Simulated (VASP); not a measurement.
Set up this calculation in VASP 6.6.1, as the native input.

```yaml
Task: single point
Functional: PBE
Dispersion: D3(BJ)
Potentials_or_basis: VASP PAW PBE potentials, release 64 (Nb_sv, S, Se)
Cutoff: 520 eV
k_mesh: 6 × 6 × 1
Occupations: gaussian, width 0.1 eV
Spin: no spin polarisation
Dipole_correction: yes
Further_INCAR_settings: ALGO = Normal; EDIFF = 1e-06; NBANDS = 20
```

The structure of NbSeS lies in POSCAR:

```
NbSeS
1.0
    3.3726770339      0.0000000000      0.0000000000
   -1.6863385169      2.9208239901      0.0000000000
    0.0000000000      0.0000000000     32.0000000000
Nb S Se
1 1 1
Direct
    0.0000000000      0.0000000000      0.5023334765
    0.3333333333      0.6666666667      0.5496374218
    0.3333333333      0.6666666667      0.4480291017
```

The cell was built by a generator and needn't be a form met in nature.

These files were run (other wordings do the same):

INCAR

```
SYSTEM = NbSeS
  PREC = Accurate
  ENCUT = 520
  EDIFF = 1E-6
  ISMEAR = 0
  SIGMA = 0.1
  LREAL = .False.
  LASPH = .True.
  NELM = 100
  ALGO = Normal
  ISIF = 2
  LWAVE = .False.
  LCHARG = .False.
  LDIPOL = .True.
  IDIPOL = 3
  DIPOL = 0.5 0.5 0.500
  GGA = PE
  IVDW = 12
  NBANDS = 20
```

KPOINTS

```
Automatic mesh
0
Gamma
  6 6 1
  0 0 0
```

Potentials or basis: VASP PAW PBE potentials, release 64 (Nb_sv, S, Se).

Run with:

```sh
$ cat potpaw_PBE.64/Nb_sv/POTCAR potpaw_PBE.64/S/POTCAR potpaw_PBE.64/Se/POTCAR > POTCAR
$ mpirun -np 1 vasp_std > vasp.out
```

Results of the run:

```yaml
Largest_force: 0.029 eV/Å
Band_gap_on_the_k_mesh: none (metal or under the smearing width)
Dispersion_energy_per_atom: -0.321 eV
```

Run time: 67 s on 1 thread of AMD EPYC 9R45 96-Core Processor (Zen 5) (shared host), peak memory 0.44 GiB.
